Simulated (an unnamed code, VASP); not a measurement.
BaVO4 in VASP and in the unnamed code

```
CELL_PARAMETERS angstrom
-3.80300 3.80300 3.33886
3.80300 -3.80300 3.33886
3.80300 3.80300 -3.33886
ATOMIC_POSITIONS crystal
Ba 0.87500 0.12500 0.75000
Ba 0.12500 0.87500 0.25000
V 0.62500 0.37500 0.25000
V 0.37500 0.62500 0.75000
O 0.63460 0.20670 0.42790
O 0.20670 0.27880 0.57210
O 0.27880 0.20670 0.07210
O 0.20670 0.63460 0.92790
O 0.36540 0.79330 0.57210
O 0.79330 0.36540 0.07210
O 0.72120 0.79330 0.92790
O 0.79330 0.72120 0.42790
```

The cell was built by a generator and needn't be a form met in nature.

Alike in both runs: task single point; functional PBEsol; k mesh 7 × 7 × 7; no spin polarisation.

|  | VASP | unnamed code |
| --- | --- | --- |
| version | VASP 6.6.1 | unnamed code |
| potentials or method | VASP PAW PBE potentials, release 64 (Ba_sv, V_sv, O) | PAW plane waves |
| plane-wave cutoff (eV) | 520 | 420 |
| occupations | fermi-dirac, width 0.1 eV | fermi-dirac |
| valence electrons in the cell | 94 | 94 |

|  | VASP | unnamed code | unnamed code less VASP |
| --- | --- | --- | --- |
| pressure (GPa) | 2.9 | 1.1 | -1.83 |
| largest component of the traceless stress (GPa) | 0.86 | 0.68 | -0.185 |
| rms of the force components (eV/Å) | 1.131 | 1.118 | -0.0131 |

Atom by atom the forces differ by 0.024 eV/Å (rms over components).

Caveats: the PAW data sets were made with another functional, which shifts forces and pressure a little (VASP); the run has no spin polarisation; semilocal functionals often make such compounds metallic where correlation or magnetic order opens a gap, which also shifts bond lengths. Spin-orbit coupling is left out, which matters for the levels of Ba.
